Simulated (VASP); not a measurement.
VASP 6 on Cu, 4 atoms, PBE, 400 eV, 8×8×8 Γ-centred mesh, vasp_std. Each run had one machine (AMD EPYC 9R45 96-Core Processor) to itself; times are medians of up to 3 turns, which differed by up to 2 %. Differences under about 10 % mean little, and other builds and machines will differ.

INCAR of the first run: PREC = Normal; ENCUT = 400; EDIFF = 1E-5; NELM = 80; ALGO = Fast; LREAL = Auto; LASPH = .TRUE.; ISMEAR = 1; SIGMA = 0.1; GGA = PE; LMAXMIX = 4; LWAVE = .FALSE.; LCHARG = .FALSE.; ISYM = 0; NCORE = 4; AMIX = 0.4; BMIX = 1.0

```
run                                                   seconds to convergence  electronic steps
----------------------------------------------------  ----------------------  ----------------
32 ranks, AMIX = 0.4, BMIX = 1.0, MAXMIX = unset                          11                14
32 ranks, AMIX = 0.2, BMIX = 0.0001, MAXMIX = unset                       10                13
32 ranks, AMIX = 0.1, BMIX = 1.0, MAXMIX = unset                          12                15
32 ranks, AMIX = 0.8, BMIX = 1.0, MAXMIX = unset                          12                15
32 ranks, AMIX = 0.2, BMIX = 3.0, MAXMIX = unset                          12                15
32 ranks, AMIX = 0.4, BMIX = 1.0, MAXMIX = 20                             11                14
32 ranks, AMIX = 0.05, BMIX = 0.0001, MAXMIX = unset                      11                14
```

On 32 cores the runs span a factor of 1.1.

Runs that failed, blew up or ran out of time are left out.

The cell is a supercell.
